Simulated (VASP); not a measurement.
Level of theory: PBE GGA, VASP's PBE PAW potentials (set 64) (plane waves; VASP 6.6.1).

VASP ran on this input.

INCAR:
```
SYSTEM  =  Ba(211) slab
PREC  =  Normal; ENCUT  =  400; LREAL  =  .FALSE.
LASPH  =  .TRUE.
EDIFF  =  1E-5; NELM  =  100; NELMIN  =  4
ALGO  =  Normal; LMAXMIX  =  4
ISMEAR  =  1; SIGMA  =  0.1
GGA  =  PE
IBRION  =  2; NSW  =  50; ISIF  =  2
EDIFFG  =  -0.03
LWAVE  =  .TRUE.; LCHARG  =  .FALSE.
DIPOL  =  0.5 0.5 0.5
LDIPOL  =  .TRUE.; IDIPOL  =  3
```

**POSCAR**
```
Ba(211) slab
1.0
  4.3536587036   0.0000000000   0.0000000000
  0.0000000000   7.1094940353   0.0000000000
  0.0000000000   0.0000000000  29.3877680651
Ba
7
Cartesian
  2.1768293518   3.5547470177   8.5368821330
  3.6280474684   0.0000000000  10.5892063036
  0.7256112352   3.5547470177  12.6415598620
  2.1768293518   0.0000000000  14.6938840326
  3.6280474684   3.5547470177  16.7462082031
  0.7256112352   0.0000000000  18.7985617615
  2.1768293518   3.5547470177  20.8508859321
```

**KPOINTS**
```
Automatic mesh
0
Gamma
7 4 1
0 0 0
```

POTCAR, in this order: Ba_sv (PBE.64 set). Program: vasp_std.

Unless said otherwise, spin-orbit coupling is left out, though it shifts the bands of the heavy elements here.

Problem. What does the run give for the energy per atom (σ→0), band gap (on the k-mesh)?

Solution. 
- energy per atom (σ→0) = -1.701 eV/atom
- band gap (on the k-mesh) = none (metal, semimetal or under 0.01 eV)

OSZICAR:
```
...
       N       E                     dE             d eps       ncg     rms          rms(c)
DAV:   1    -0.119066542164E+02    0.91410E-03   -0.10350E+00  1008   0.357E+00    0.153E-01
DAV:   2    -0.119087758442E+02   -0.21216E-02   -0.25099E-02  1122   0.600E-01    0.572E-02
DAV:   3    -0.119089157951E+02   -0.13995E-03   -0.24007E-03  1672   0.129E-01    0.332E-02
DAV:   4    -0.119088962768E+02    0.19518E-04   -0.73415E-04  1214   0.482E-02    0.211E-02
DAV:   5    -0.119088777892E+02    0.18488E-04   -0.15822E-04  1196   0.251E-02    0.836E-03
DAV:   6    -0.119088809888E+02   -0.31996E-05   -0.15429E-05   944   0.966E-03
  10 F= -.11908881E+02 E0= -.11908619E+02  d E =-.131269E-02
```

The cell is a thin slab with vacuum, built from Ba (bcc): (211) face.
